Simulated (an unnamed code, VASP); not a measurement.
# PtSe2 in two plane-wave programs

One calculation is typed for both programs; each brings its own data sets. How far apart do they land? The cell is taken from a series of runs on this material, whose earlier steps may have relaxed, scaled, displaced or heated it; both programs get it as it stands.

Program: the unnamed code. Level of theory: plane waves, with VASP 6.6.1 beside it; PBE. Results are calculated unless marked as measured.

**1. The starting structure**

The cell holds 3 atoms: 1 Pt and 2 Se. Cell: a = 3.636 Å, b = 3.608 Å, c = 30.460 Å, α = 90.0°, β = 90.0°, γ = 120.2°. Vacuum lies along c.

**2. The unnamed code: zone-centre phonons, PBE**

The unnamed code runs on its PAW soft_1 files.

Second derivatives magnify differences that forces hide, and they need a tight electronic threshold.

Contents of input.yaml:

```yaml
crystal:
  lattice:
    - [3.6356522759, 0.0, 0.0]
    - [-1.817826138, 3.117081558, 0.0]
    - [0.0, 0.0, 30.46]
  atoms:
    - { symbol: Pt, position: [0.331596609, 0.6631932179, 0.3282994091] }
    - { symbol: Se, position: [0.6675350288, 0.3350700577, 0.3770196813] }
    - { symbol: Se, position: [0.6675350288, 0.3350700577, 0.2795791368] }
  periodic: [true, true, false]
kpoints:
  mp_grid: { grid: [15, 15, 1] }
hamiltonian:
  xc: pbe
  pseudopotentials: { kind: paw, paw: { folder: soft_1 } }
scf:
  occupations: { method: methfessel_paxton, width: 0.2 }
output:
  eigenvalues: true
phonons:
  method: dfpt
```

Launch:

```console
$ dft run input.yaml --threads 4 --pin off --max-ram 16384MiB --backend cpu --events-out ev --progress --plain --runs-dir out
```

Numbers of over 12 decimals in the logs are rounded to 6 here.

Output:

```text
Warning: crystal.symmetry: narrowed to the stabiliser of the run's FFT grids — unitary ops 4 → 2. A phonons.method: dfpt run fills in the rows of the dynamical matrix that it does not solve by its symmetry operations, which is exact only for operations that map its FFT grids onto themselves: filled in by any other, the frequencies could depend on the order in which like atoms are typed, or, by more than the grids' own error, on where the crystal sits among the grids' points. Excluded: 2 operations. The run can therefore solve more perturbations, solve them on more k-points, or both, and cost more. [rest of the remark cut]
Engine: dft, aarch64-unknown-linux-gnu
Pseudopotentials: kind: paw
Pseudopotential: Pt, paw, valence charge 18, recommended cutoff 420 eV (normal), soft_1/Pt.paw
Pseudopotential: Se, paw, valence charge 16, recommended cutoff 420 eV (normal), soft_1/Se.paw
Functional definition: PBE
  parameter kappa = 0.804
  parameter beta = 0.066725
  exchange = pbe_x(kappa = kappa, mu = beta*pi^2/3)
  correlation = pbe_c(beta = beta)
Crystal: 3 atoms, lattice volume = 345.192 Å³
Basis set: ecut = 420 eV, 6641 PW (Γ), exchange–correlation on 50×50×432 points (8 copies of the dense FFT grid, shifted against one another)
Bands: 30, of which v1, the nominal top of the filled ones, is band 25 counted from 1 (24 counted from 0)
Symmetry: 4 space group operations
k-points: 64 of 225 (irreducible under 2 space group operations, time reversal used)
Non-local potential: Pt, projectors of the file, l = 0: 3, l = 1: 2, l = 2: 2, l = 3: 1
Non-local potential: Se, projectors of the file, l = 0: 2, l = 1: 2, l = 2: 3, l = 3: 1
PAW form: soft (Blöchl's): semilocal exchange-correlation on the pseudo side does not see the compensation charge
PAW one-centre angular grid: Pt, 590 points (default); XC on 64 Gauss nodes
PAW one-centre angular grid: Se, 590 points (default); XC on 64 Gauss nodes
Initial density: superposition of atomic densities (neutral atoms: chi_scale 0, normalization atom)
Initial wavefunctions: pseudopotential atomic-orbital guess
Functional: x = pbe(κ = 0.804, μ = 0.219515), c = pbe(β = 0.066725)
SCF iter   1: F=—  HF=-23463.257585 eV  |F-HF|=—  |Δ(HF+E_count)|=         —  Δρ=2.86e-2  dr2=3.09e0  ethr=3.10e-3  ⟨swp⟩=11.8  Hψ=11088  notcnv=0
preconditioner: auto → LDOS  [metal: Δε(μ)=0.034 eV  Ē_g=8.838 eV  σ=0.200 eV  W_gap=0.14  n_scr=18 (ndim 8)  ℏωp=9.4 eV  f_vac=0.779  D(μ)=2.42/eV (n_scr^D=10)  β→1.0]
SCF iter   2: F=—  HF=-23462.793395 eV  |F-HF|=—  |Δ(HF+E_count)|=   4.64e-1  S|Δr|=    0.00e0  Δρ=8.22e-3  dr2=2.90e-1  ethr=3.10e-3  ⟨swp⟩=3.0  Hψ=5025  notcnv=0
SCF iter   3: F=—  HF=-23462.728885 eV  |F-HF|=—  |Δ(HF+E_count)|=   6.45e-2  S|Δr|=    0.00e0  Δρ=3.77e-3  dr2=7.10e-2  ethr=5.81e-4  ⟨swp⟩=3.1  Hψ=4568  notcnv=0
SCF iter   4: F=—  HF=-23462.706657 eV  |F-HF|=—  |Δ(HF+E_count)|=   2.22e-2  S|Δr|=    0.00e0  Δρ=1.26e-3  dr2=5.59e-3  ethr=1.42e-4  ⟨swp⟩=3.8  Hψ=5140  notcnv=0
SCF iter   5: F=—  HF=-23462.705452 eV  |F-HF|=—  |Δ(HF+E_count)|=   1.21e-3  S|Δr|=    0.00e0  Δρ=2.27e-4  dr2=1.76e-4  ethr=1.12e-5  ⟨swp⟩=2.8  Hψ=3602  notcnv=0
SCF iter   6: F=—  HF=-23462.705471 eV  |F-HF|=—  |Δ(HF+E_count)|=   1.99e-5  S|Δr|=    0.00e0  Δρ=6.10e-5  dr2=1.53e-5  ethr=3.52e-7  ⟨swp⟩=3.4  Hψ=4069  notcnv=0
SCF iter   7: F=—  HF=-23462.705473 eV  |F-HF|=—  |Δ(HF+E_count)|=   1.86e-6  S|Δr|=    0.00e0  Δρ=4.71e-6  dr2=5.99e-8  ethr=3.05e-8  ⟨swp⟩=3.5  Hψ=3945  notcnv=0
SCF iter   8: F=—  HF=-23462.705574 eV  |F-HF|=—  |Δ(HF+E_count)|=   1.01e-4  S|Δr|=    0.00e0  Δρ=1.11e-6  dr2=6.01e-9  ethr=1.20e-10  ⟨swp⟩=4.0  Hψ=4920  notcnv=0
SCF iter   9: F=—  HF=-23462.705574 eV  |F-HF|=—  |Δ(HF+E_count)|=   1.24e-8  S|Δr|=    0.00e0  Δρ=3.76e-7  dr2=6.40e-10  ethr=1.20e-11  ⟨swp⟩=3.1  Hψ=4219  notcnv=0
SCF iter  10: F=—  HF=-23462.705574 eV  |F-HF|=—  |Δ(HF+E_count)|=   2.01e-9  S|Δr|=    0.00e0  Δρ=1.06e-7  dr2=6.43e-11  ethr=1.28e-12  ⟨swp⟩=3.7  Hψ=4562  notcnv=0
SCF iter  11: F=-23462.705574 eV  HF=-23462.705574 eV  |F-HF|=6.55e-11  |Δ(HF+E_count)|=   1.22e-9  S|Δr|=    0.00e0  Δρ=3.09e-8  dr2=6.65e-12  ethr=1.00e-12  ⟨swp⟩=14.9  Hψ=13880  notcnv=0
SCF 1 converged in 11 iterations: F = -23462.705574 eV  dr2 = 6.65e-12
  greatest PAW one-centre occupation: 1.000 electrons in one spin orbital (limit 2), on the Pt atom at site 0 (counted from 0), in its partial waves of l = 0
DFPT response loops at Γ: preconditioner auto → none (partly filled bands, converged f_vac=0.780); β = 0.50; Broyden in place of MSR1
SCF converged after 11 iterations
Stability not checked: this state was not tested for a lower state beside it, because cold or Methfessel-Paxton smearing, or corrected tetrahedra, fill the levels in a way that the test cannot read (fill_not_monotonic; see scf.lower_state_search)
Free energy (F): -23462.705574 eV
Harris-Foulkes:  -23462.705574 eV  (|F-HF|=6.55e-11)
Internal energy: -23462.707531 eV  (E = F + TS)
E sigma→0 (E₀):  -23462.706063 eV
Entropy (-TS):   0.001957 eV (0.652 meV/atom)
Fermi energy:    -4.722589 eV
Step filling:    the computed levels leave a gap of 0.0464 eV = 0.2 smearing widths at the electron count; against every level under it full and every level over it empty, smearing changes F+E_penalty+E_count by +2.066 meV and its σ→0 estimate by +1.576 meV
--- Per-component energies (eV) ---
  E_band       = -1844.883199
  E_kinetic    = 815.218494
  E_local      = -129834.858416  (includes V_loc(G=0)·N_el)
  E_nonlocal   = -502.858434
  E_hartree    = 64411.669796
  E_xc         = -400.595797
  E_vxc        = -449.534715  (∫ρ·V_xc dr)
  E_paw        = -13745.226441  (= ΣΔE_a)
  E_vpaw       = -696.190579  (= ΣTr[D̂ρ^β])
  E_aug_tail   = 0.000379  (compensation charges beyond the density's cutoff)
  E_ewald      = 55793.942887
  E_smearing   = 0.001957  (= −TS)
  E_closure    = 0.000000  (closes the sum)
  Σ components = -23462.705574   (vs F -23462.705574, Δ=0.00e0)
--- Band table (eV; the first three rows and the last of 64) ---
  k-point 0: bands = [... 21 lower, -7.2763, -6.3052, -4.1492, -4.1070, -3.9584, -3.8582, -2.0387, -0.4110, ... 1 higher]
  k-point 1: bands = [... 21 lower, -7.3238, -6.2417, -4.3485, -4.1137, -4.0649, -4.0608, -1.7298 (-1.7298°), -0.3314, ... 1 higher]
  k-point 2: bands = [... 21 lower, -7.4675, -6.1273, -4.7474, -4.5982, -4.3389, -3.9524, -1.1261 (-1.1261°), -0.1169, ... 1 higher]
  k-point 63: bands = [... 21 lower, -8.1186, -7.2695, -6.9051, -5.5879, -4.4415, -3.4945, -0.4172, 1.4808, ... 1 higher]
  ° read free of the cell's end (the report's vacuum.weakly_bound_levels)
--- Phonons (Γ-DFPT): 9 representative perturbations + reference, on 64 of 225 k-points (Σ response iterations 41) ---
  ASR residual: 4.005e-5 → 0.000e0 eV/Å²; symmetrization residual: 2.131e-5 eV/Å²
  The last average, over the group as it would stand without the narrowing to the FFT grids, took up to 9.456e-6 eV/Å² of the zone centre's force constants
  ASR residual per site (eV/Å²): 4.01e-5 2.27e-5 2.56e-5
  Γ frequencies (cm⁻¹): 0.00 0.00 0.00 102.15 103.41 109.65 111.77 132.47 192.83
  non-analytic LO–TO correction: not included (Born effective charges unavailable; polar crystals: no LO–TO splitting at Γ)
```

The job ended after 4 min (4 threads of Arm Neoverse V1, shared host; peak memory 2.3 GiB).

The column dr2 measures how far the density is from self-consistency, as an energy; F and HF (Harris–Foulkes) agree once it is small.

[end of part 1 of 2]

[Lines on the potential files, build, host, timing and source positions are cut from VASP's logs without a mark.]

[Logs are printed without paths, hosts, clocks, repeated set-up lines and the standing remarks that a program may print on its own settings, such as how far it seeks lower states.]

[Hosts, paths, dates, database ids (printed as entryN), source tags and the programs' standing remarks are cut or masked in the printed files.]

[VASP runs that did not converge can be left out without a line of their own.]
